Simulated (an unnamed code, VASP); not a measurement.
# AlAs in two plane-wave programs

Wanted: the spread between two codes on one cell, functional and k mesh. The cell is generated by rule, not measured, and may not be a known phase. The structure shown is the end of the unnamed-code relaxation below.

Method: plane waves, with VASP 6.6.1 beside it; LDA, in the unnamed code.

The structure was built from a prototype and need not be the compound's stable phase.

## (1) The starting structure

Symmetry: I-4m2, No. 119, tetragonal system. The conventional cell has a = 4.066 Å, b = 4.066 Å, c = 5.499 Å, α = 90.00°, β = 90.00°, γ = 90.00°. Nearest to Al lie 4 As at 2.45 Å. Nearest to As lie 4 Al at 2.45 Å. Farther neighbours are not listed.

Coordinates:

```cif
data_structure
_symmetry_space_group_name_H-M 'P 1'
_symmetry_Int_Tables_number 1
_cell_length_a 4.0660
_cell_length_b 4.0660
_cell_length_c 5.4989
_cell_angle_alpha 90.000
_cell_angle_beta 90.000
_cell_angle_gamma 90.000
_cell_volume 90.91
loop_
_atom_site_label
_atom_site_type_symbol
_atom_site_fract_x
_atom_site_fract_y
_atom_site_fract_z
_atom_site_occupancy
Al1 Al 0.00000 0.00000 0.00000 1
Al2 Al 0.50000 0.50000 0.50000 1
As3 As 0.50000 0.00000 0.25000 1
As4 As 0.00000 0.50000 0.75000 1
```

## (2) the unnamed code: relaxation, LDA

The unnamed code runs on its default PAW (the set named soft_2) files.

This run makes the geometry at which the two programs are then compared.

The input, input.yaml:

```yaml
crystal:
  lattice:
    - [4.066, 0.0, 0.0]
    - [0.0, 4.066, 0.0]
    - [0.0, 0.0, 5.7158653588]
  atoms:
    - { symbol: Al, position: [0.0, 0.0, 0.0] }
    - { symbol: As, position: [0.5, 0.0, 0.25] }
    - { symbol: Al, position: [0.5, 0.5, 0.5] }
    - { symbol: As, position: [0.0, 0.5, 0.75] }
kpoints:
  mp_grid: { grid: [6, 6, 4] }
scf:
  occupations: { method: fixed }
  max_iter: 120
hamiltonian:
  xc: lda
output: {}
relax:
  f_tol: 0.01
  max_steps: 40
  cell: { fix: [a, b, angles] }
```

On the command line:

```sh
$ dft run input.yaml --threads 4 --pin off --max-ram 16384MiB --backend cpu --events-out ev --progress --plain --runs-dir out
```

Numbers of over 12 decimals in the logs are rounded to 6 here.

The program printed:

```text
Engine: dft, aarch64-unknown-linux-gnu
Pseudopotentials: kind: paw
Pseudopotential: Al, paw, valence charge 3, recommended cutoff 420 eV (normal), Al.paw
Pseudopotential: As, paw, valence charge 15, recommended cutoff 420 eV (normal), As.paw
Functional definition: SPW92
  exchange = slater_x
  correlation = pw_c
Crystal: 4 atoms, lattice volume = 94.497 Å³
Basis set: ecut = 420 eV, 1875 PW (Γ)
Bands: 22, of which v1, the nominal top of the filled ones, is band 18 counted from 1 (17 counted from 0)
Symmetry: 16 space group operations
Space group: I-4m2 (ITA 119), of the structure as read, at distance tolerance 4.6e-5 Å
k-points: 30 of 144 (time reversal used)
Non-local potential: Al, projectors of the file, l = 0: 2, l = 1: 2, l = 2: 1
Non-local potential: As, projectors of the file, l = 0: 2, l = 1: 2, l = 2: 3, l = 3: 1
PAW form: soft (Blöchl's): semilocal exchange-correlation on the pseudo side does not see the compensation charge
PAW frozen core: Al, regenerated for the run's functional, and the local potential with it (the file was generated under x = pbe(κ = 0.804, μ = 0.219515), c = pbe(β = 0.066725))
PAW frozen core: As, regenerated for the run's functional, and the local potential with it (the file was generated under x = pbe(κ = 0.804, μ = 0.219515), c = pbe(β = 0.066725))
PAW one-centre angular grid: Al, 110 points (default); XC on 64 Gauss nodes
PAW one-centre angular grid: As, 590 points (default); XC on 64 Gauss nodes
Initial density: superposition of atomic densities (neutral atoms: chi_scale 0, normalization atom), corrected by the library's trained network
Initial wavefunctions: pseudopotential atomic-orbital guess
Functional: x = slater, c = lda
SCF iter   1: F=—  HF=-10574.909443 eV  |F-HF|=—  |Δ(HF+E_count)|=         —  Δρ=4.01e-3  dr2=8.99e-3  ethr=1.77e-3  ⟨swp⟩=5.0  Hψ=2689  notcnv=0  defer=53
preconditioner: auto → Resta (q_TF=auto, 2.323 Å⁻¹)  ε∞=4.5  [insulator: Δε(μ)=1.363 eV  Ē_g=8.178 eV  n_scr=20 (ndim 8)  ℏωp=15.3 eV  f_vac=0.009  ε∞_Penn≈4.5]
SCF iter   2: F=—  HF=-10574.907210 eV  |F-HF|=—  |Δ(HF+E_count)|=   2.23e-3  Δρ=2.35e-3  dr2=3.25e-3  ethr=2.50e-5  ⟨swp⟩=2.0  Hψ=992  notcnv=0  defer=60
SCF iter   3: F=—  HF=-10574.906856 eV  |F-HF|=—  |Δ(HF+E_count)|=   3.54e-4  Δρ=3.07e-4  dr2=1.23e-4  ethr=9.03e-6  ⟨swp⟩=2.0  Hψ=720  notcnv=0  defer=60
SCF iter   4: F=—  HF=-10574.906858 eV  |F-HF|=—  |Δ(HF+E_count)|=   2.29e-6  Δρ=1.01e-4  dr2=8.99e-6  ethr=3.41e-7  ⟨swp⟩=3.0  Hψ=1207  notcnv=0  defer=6
SCF iter   5: F=—  HF=-10574.906861 eV  |F-HF|=—  |Δ(HF+E_count)|=   2.81e-6  Δρ=2.56e-5  dr2=7.07e-7  ethr=2.50e-8  ⟨swp⟩=2.0  Hψ=1195  notcnv=0
SCF iter   6: F=-10574.906860 eV  HF=-10574.906860 eV  |F-HF|=3.56e-8  |Δ(HF+E_count)|=   8.52e-7  Δρ=4.95e-6  dr2=3.49e-8  ethr=2.78e-10  ⟨swp⟩=4.5  Hψ=2415  notcnv=0
SCF 1 converged in 6 iterations: F = -10574.906860 eV  dr2 = 3.49e-8
  greatest PAW one-centre occupation: 0.999 electrons in one spin orbital (limit 2), on the As atom at site 3 (counted from 0), in its partial waves of l = 2
relax step   1: F+E_penalty+E_count = -10574.90686021 eV  Δ(F+E_penalty+E_count) = +0.000e0 eV  max|allowed force component| = 8.240e-17 eV/Å  Δτ_max = 0.0000 Å  P = -3.865 GPa  Ω = 94.497 Å³  fix = [a, b, alpha, beta, gamma]  reactions: a -3.936, b -3.936 GPa  (6 SCF iters, dr2 threshold 1.00e-7 eV, accepted)
[...]
relax step   2: F+E_penalty+E_count = -10574.94931615 eV  Δ(F+E_penalty+E_count) = -4.246e-2 eV  max|allowed force component| = 7.654e-17 eV/Å  Δτ_max = 0.0000 Å  P = -1.596 GPa  Ω = 91.124 Å³  energy of the carried Pulay correction = +6.636e-4 eV  fix = [a, b, alpha, beta, gamma]  reactions: a -2.283, b -2.283 GPa  (5 SCF iters, dr2 threshold 4.00e-7 eV, accepted)
[...]
relax step   3: F+E_penalty+E_count = -10574.94950358 eV  Δ(F+E_penalty+E_count) = -1.874e-4 eV  max|allowed force component| = 3.329e-17 eV/Å  Δτ_max = 0.0000 Å  P = -1.439 GPa  Ω = 90.910 Å³  energy of the carried Pulay correction = +7.065e-4 eV  fix = [a, b, alpha, beta, gamma]  reactions: a -2.161, b -2.161 GPa  (4 SCF iters, dr2 threshold 1.23e-7 eV, accepted)
[...]
relax step   4: F+E_penalty+E_count = -10574.94898760 eV  Δ(F+E_penalty+E_count) = +5.160e-4 eV  max|allowed force component| = 3.827e-17 eV/Å  Δτ_max = 0.0000 Å  P = -1.447 GPa  Ω = 90.910 Å³  fix = [a, b, alpha, beta, gamma]  reactions: a -2.165, b -2.165 GPa  stress off target by 9.70e-3 GPa on what of the cell is left free  SCF on the basis re-selected at this cell (its energy is not comparable with the rows above)  (5 SCF iters)
basis re-selected at this cell: Δ(F+E_penalty+E_count) = +5.160e-4 eV, ΔP = -0.008 GPa vs the last step (what re-selecting the basis moved, of the pressure what is left beyond the Pulay correction that the steps carried, after the strain that the cell walked since its last selection, with what the two solves' SCF thresholds leave and, on support functions, any second-order correction that the steps lacked; it is no m [...]
SCF converged after 5 iterations
Free energy (F): -10574.948988 eV
Harris-Foulkes:  -10574.948988 eV  (|F-HF|=1.82e-12)
Internal energy: -10574.948988 eV  (E = F + TS)
E sigma→0 (E₀):  -10574.948988 eV
Fermi energy:    6.233620 eV
--- Per-component energies (eV) ---
  E_band       = -545.624820
  E_kinetic    = 254.456014
  E_local      = -4247.975653  (includes V_loc(G=0)·N_el)
  E_nonlocal   = -1308.308356
  E_hartree    = 2264.959562
  E_xc         = -236.695820
  E_vxc        = -217.989117  (∫ρ·V_xc dr)
  E_paw        = -4394.891263  (= ΣΔE_a)
  E_vpaw       = 444.273426  (= ΣTr[D̂ρ^β])
  E_aug_tail   = 0.000011  (compensation charges beyond the density's cutoff)
  E_ewald      = -2910.755376
  E_core_change = 4.261893  (= ΣΔE_core)
  E_smearing   = -0.000000  (= −TS)
  E_closure    = -0.000000  (closes the sum)
  Σ components = -10574.948988   (vs F -10574.948988, Δ=0.00e0)
--- Forces (eV/Å), atoms counted from 1 ---
  atom   1  Al     0.00000000     0.00000000    -0.00000000
  atom   2  As    -0.00000000    -0.00000000     0.00000000
  atom   3  Al     0.00000000     0.00000000    -0.00000000
  atom   4  As    -0.00000000    -0.00000000     0.00000000
  max |Σ_I F_I| component: 1.31e-16 eV/Å
--- Stress (GPa, compression-positive) ---
       -2.165260       0.000000       0.000000
        0.000000      -2.165260       0.000000
        0.000000       0.000000      -0.009701
  P = ⅓ Tr σ = -1.4467 GPa (-14.467 kbar)
--- Relaxed structure (3 steps of the walk, 3 accepted, 1 SCFs on fresh bases) ---
  F+E_penalty+E_count = -10574.94898760 eV   max|allowed force component| = 3.827e-17 eV/Å   (the final SCF, on the basis selected at the relaxed cell)
  cell:  # Å, volume = 90.9101 Å³
    - [4.066, 0, 0]
    - [0, 4.066, 0]
    - [0, 0, 5.498919]
  atoms:
    - { symbol: Al, position: [0, 0, 0] }
    - { symbol: As, position: [0.500000, 0, 0.25] }
    - { symbol: Al, position: [0.500000, 0.500000, 0.5] }
    - { symbol: As, position: [0, 0.500000, 0.75] }
```

The job ended after 4.1 s (4 threads of Arm Neoverse V2, shared host; peak memory 0.35 GiB).

The column dr2 measures how far the density is from self-consistency, as an energy; F and HF (Harris–Foulkes) agree once it is small.

## (3) VASP: single point, LDA

The same cell, functional (in two slightly different forms) and mesh now go to VASP, with its own data sets.

Lines of VASP's logs that name or quote its potential files are left out.

The input, INCAR:

```
SYSTEM = AlAs
PREC = Accurate
ENCUT = 500
EDIFF = 1E-06
NELM = 120
ISMEAR = 0
SIGMA = 0.01
LREAL = .FALSE.
ALGO = Normal
GGA = CA
NBANDS = 14
LORBIT = 11
LWAVE = .FALSE.
LCHARG = .FALSE.
ISIF = 2
LASPH = .TRUE.
GGA_COMPAT = .FALSE.
EFERMI = MIDGAP
```

The input, POSCAR:

```
AlAs
1.0
    4.0660000000      0.0000000000      0.0000000000
    0.0000000000      4.0660000000      0.0000000000
    0.0000000000      0.0000000000      5.4989191685
Al As
2 2
Direct
    0.0000000000      0.0000000000      0.0000000000
    0.5000000000      0.5000000000      0.5000000000
    0.5000000000      0.0000000000      0.2500000000
    0.0000000000      0.5000000000      0.7500000000
```

The input, KPOINTS:

```
Automatic mesh
0
Gamma
6 6 4
0 0 0
```

The projector-augmented-wave data sets are Al and As (LDA family, release 64).

On the command line:

```sh
$ mpirun -np 1 vasp_std
```

The program printed:

```text
[banner, memory and clock lines left out]
running    1 mpi-ranks, on    1 nodes
 distrk:  each k-point on    1 cores,    1 groups
 distr:  one band on    1 cores,    1 groups

 POSCAR found type information on POSCAR AlAs
 POSCAR found :  2 types and       4 ions
 LDA part: xc-table for (Slater(with rela. corr.)+CA(PZ))
 , standard interpolation
 POSCAR, INCAR and KPOINTS ok, starting setup
 FFT: planning ... GRIDC
 FFT: planning ... GRID_SOFT
 FFT: planning ... GRID
 WAVECAR not read
 entering main loop
       N       E                     dE             d eps       ncg     rms          rms(c)
DAV:   1     0.395520923703E+02    0.39552E+02   -0.55325E+03   840   0.864E+02
DAV:   2    -0.180723727271E+02   -0.57624E+02   -0.52136E+02  1144   0.131E+02
DAV:   3    -0.215892865453E+02   -0.35169E+01   -0.34926E+01  1080   0.340E+01
DAV:   4    -0.216323271981E+02   -0.43041E-01   -0.43033E-01   996   0.451E+00
DAV:   5    -0.216329858975E+02   -0.65870E-03   -0.65859E-03  1164   0.570E-01    0.474E+00
DAV:   6    -0.211205248197E+02    0.51246E+00   -0.61262E-01   954   0.361E+00    0.266E+00
DAV:   7    -0.210079369976E+02    0.11259E+00   -0.29135E-01  1014   0.247E+00    0.877E-01
DAV:   8    -0.210007831956E+02    0.71538E-02   -0.16966E-02   936   0.742E-01    0.121E-01
DAV:   9    -0.210007827984E+02    0.39721E-06   -0.76576E-04   996   0.178E-01    0.514E-02
DAV:  10    -0.210008026198E+02   -0.19821E-04   -0.56895E-05  1026   0.430E-02    0.904E-03
DAV:  11    -0.210008010778E+02    0.15420E-05   -0.63749E-06   942   0.142E-02    0.751E-03
DAV:  12    -0.210008004486E+02    0.62923E-06   -0.13710E-06   642   0.598E-03
   1 F= -.21000800E+02 E0= -.21000800E+02  d E =0.000000E+00
```

Parts of OUTCAR (step 3):

```text
ion  position               nearest neighbor table
   1  0.000  0.000  0.000-   3 2.45   4 2.45   4 2.45   3 2.45
   2  0.500  0.500  0.500-   3 2.45   4 2.45   3 2.45   4 2.45
   3  0.500  0.000  0.250-   1 2.45   2 2.45   2 2.45   1 2.45
   4  0.000  0.500  0.750-   1 2.45   2 2.45   1 2.45   2 2.45

  LATTYP: Found a simple tetragonal cell.
 ALAT       =     4.0660000000
 C/A-ratio  =     1.3524149455

 Subroutine GETGRP returns: Found  8 space group operations
 (whereof  8 operations were pure point group operations)

The static configuration has the point symmetry D_2d.

 Found     30 irreducible k-points:

   k-points           NKPTS =     30   k-points in BZ     NKDIM =     30   number of bands    NBANDS=     14

   dimension x,y,z NGX =    30 NGY =   30 NGZ =   40
   dimension x,y,z NGXF=    60 NGYF=   60 NGZF=   80

   ENCUT  =  500.0 eV  36.75 Ry    6.06 a.u.   7.41  7.41 10.03*2*pi/ulx,y,z

   NELECT =      16.0000    total number of electrons

 k-points in reciprocal lattice and weights: Automatic mesh
   0.00000000  0.00000000  0.00000000       0.007
   0.16666667  0.00000000  0.00000000       0.028
   0.33333333  0.00000000  0.00000000       0.028
   0.50000000  0.00000000  0.00000000       0.014
   0.16666667  0.16666667  0.00000000       0.028
   0.33333333  0.16666667  0.00000000       0.056
   0.50000000  0.16666667  0.00000000       0.028
   0.33333333  0.33333333  0.00000000       0.028
   0.50000000  0.33333333  0.00000000       0.028
[...]
0.50000000  0.33333333  0.50000000       0.028
   0.50000000  0.50000000  0.50000000       0.007

 average (electrostatic) potential at core
       1 -74.4082       2 -74.4082       3 -53.0217       4 -53.0217

 E-fermi :   4.4365

 k-point     1 :       0.0000    0.0000    0.0000
  band No.  band energies     occupation
    ...
      4       1.3983      2.00000
      5       1.3983      2.00000
      6       3.6992      2.00000
      7       3.6992      2.00000
      8       3.9004      2.00000
      9       4.9727      0.00000
     10       5.6153      0.00000
     11       5.6855      0.00000
     12       7.9656      0.00000
     13       8.0394      0.00000
    ...

 k-point     2 :       0.1667    0.0000    0.0000
  band No.  band energies     occupation
    ...
      4       0.6829      2.00000
      5       1.5650      2.00000
      6       2.2359      2.00000
      7       3.3786      2.00000
      8       3.6131      2.00000
      9       5.4200      0.00000
     10       6.6557      0.00000
     11       6.9513      0.00000
     12       8.0827      0.00000
     13       8.2041      0.00000
    ...

 k-point     3 :       0.3333    0.0000    0.0000
  band No.  band energies     occupation
    ...
      4       0.3220      2.00000
      5       0.4666      2.00000
      6       2.0314      2.00000
      7       2.2085      2.00000
      8       3.2783      2.00000
      9       6.0476      0.00000
     10       7.2089      0.00000
     11       8.5734      0.00000
     12       8.6986      0.00000
     13       9.5938      0.00000
    ...

  Total       -1.0427033     -1.0427033      0.1709370      0.0000000      0.0000000     -0.0000000
  in kB      -18.3763499    -18.3763499      3.0125516      0.0000000      0.0000000     -0.0000000
  external PRESSURE =     -11.2467160 kB  Pullay stress =       0.0000000 kB

  energy-cutoff  :      500.00
  volume of cell :       90.91
      direct lattice vectors                 reciprocal lattice vectors
     4.066000000  0.000000000  0.000000000     0.245941958  0.000000000  0.000000000
     0.000000000  4.066000000  0.000000000     0.000000000  0.245941958  0.000000000
     0.000000000  0.000000000  5.498919168     0.000000000  0.000000000  0.181853919

 POSITION                                       TOTAL-FORCE (eV/Angst)
 -----------------------------------------------------------------------------------
      0.00000      0.00000      0.00000         0.000000     -0.000000      0.000000
      2.03300      2.03300      2.74946        -0.000000      0.000000      0.000000
      2.03300      0.00000      1.37473        -0.000000     -0.000000      0.000000
      0.00000      2.03300      4.12419        -0.000000     -0.000000     -0.000000
 -----------------------------------------------------------------------------------
    total drift:                                0.000000     -0.000000     -0.000000

  FREE ENERGIE OF THE ION-ELECTRON SYSTEM (eV)
  ---------------------------------------------------
  free  energy   TOTEN  =       -21.0008004486 eV

  energy  without entropy=      -21.0008004486  energy(sigma->0) =      -21.00080045

 total charge
# of ion       s       p       d       tot
------------------------------------------
    1        0.411   0.373   0.000   0.784
    2        0.411   0.373   0.000   0.784
    3        1.202   1.686   0.024   2.913
    4        1.202   1.686   0.024   2.913
--------------------------------------------------
tot          3.227   4.118   0.048   7.393

[... 3 further parts left out ...]
```

The run ends at a pressure of -1.12 GPa.

## (4) Differences

Known differences besides the potentials themselves: the two LDA forms differ slightly; fixed occupations in the unnamed code, narrow Gaussian smearing in VASP; the data sets hold 36 valence electrons in the unnamed code (on its default PAW (the set named soft_2) files) and 16 in VASP; the cutoff is 420 eV in the unnamed code and 500 eV in VASP; VASP's log shows a relativistic correction to its local exchange, the unnamed code's none; the unnamed code's pressure holds a Pulay correction, VASP's none. Total energies have different zeros and are not compared.

The two programs side by side:

```tsv
quantity	unnamed code	VASP	difference
pressure (GPa)	-1.45	-1.12	-0.32
gap on the k mesh (eV)	1.087	1.072	+0.014
```

A gap on the mesh is an upper bound, since the band edges may lie between its points.

## (5) Outcome

| Item | Value |
| --- | --- |
| difference in gap on the k mesh (single point, LDA) | 0.014 eV |

**Reading.** The difference in gap on the k mesh is 0.014 eV (single point, LDA), within the 0.08 eV picked in this series as the mark of a large difference. The data sets hold unlike numbers of valence electrons (36 in the unnamed code and 16 in VASP), so part of the differences may come from the potentials. Such differences can come from data sets, numerical settings and the points named under the comparisons, not from the functional's error against experiment.

[Lines on the potential files, build, host, timing and source positions are cut from VASP's logs without a mark.]

[Logs are printed without paths, hosts, clocks, repeated set-up lines and the standing remarks that a program may print on its own settings, such as how far it seeks lower states.]

[Hosts, paths, dates, database ids (printed as entryN), source tags and the programs' standing remarks are cut or masked in the printed files.]

[VASP runs that did not converge can be left out without a line of their own.]
